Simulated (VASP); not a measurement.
VASP runs on WSe$_{2}$ (2H layered) share one base input (PBE GGA, plane waves, VASP's PBE PAW potentials (set 64)) and change the settings named in each case.

INCAR:
```
# general
SYSTEM   =  WSe2
PREC     =  Accurate
ENCUT    =  550   # plane-wave cut-off (eV)
LREAL    =  .FALSE.
LASPH    =  .TRUE.   # aspherical one-centre terms

# electronic loop
EDIFF    =  1E-7   # SCF stop (eV)
NELM     =  100
ALGO     =  Normal
LMAXMIX  =  6   # l cut-off of mixed one-centre charges

# smearing
ISMEAR   =  0
SIGMA    =  0.05

# functional
GGA      =  PE   # PBE

# ions
ISIF     =  2   # forces and stress, cell fixed

# output
LWAVE    =  .FALSE.
LCHARG   =  .FALSE.
```

### KPOINTS
```
Automatic mesh
0
Gamma
7 7 2
0 0 0
```

**POSCAR**
```
WSe2
1
    1.6400000000    -2.8405630000     0.0000000000
    1.6400000000     2.8405630000     0.0000000000
    0.0000000000     0.0000000000    12.9600000000
W Se
2 4
Direct
  0.3333330000   0.6666670000   0.2500000000
  0.6666670000   0.3333330000   0.7500000000
  0.3333330000   0.6666670000   0.8790000000
  0.6666670000   0.3333330000   0.3790000000
  0.6666670000   0.3333330000   0.1210000000
  0.3333330000   0.6666670000   0.6210000000
```

POTCAR, in this order: W_sv Se (PBE.64 set). Program: vasp_std.

```csv
change,electronic steps
base run,16
"LOPTICS = .TRUE., NBANDS = 27, NEDOS = 601",16
"LOPTICS = .TRUE., NBANDS = 28, NEDOS = 601",16
"LOPTICS = .TRUE., NBANDS = 30, NEDOS = 601",16
"LOPTICS = .TRUE., NBANDS = 34, NEDOS = 601",15
"LOPTICS = .TRUE., NBANDS = 42, NEDOS = 601",15
"LOPTICS = .TRUE., NBANDS = 58, NEDOS = 601",16
"LOPTICS = .TRUE., NBANDS = 90, NEDOS = 601",16
"LOPTICS = .TRUE., NBANDS = 154, NEDOS = 601",15
```

The compound is WSe2 in the 2H layered structure. The cell was not relaxed at this level.
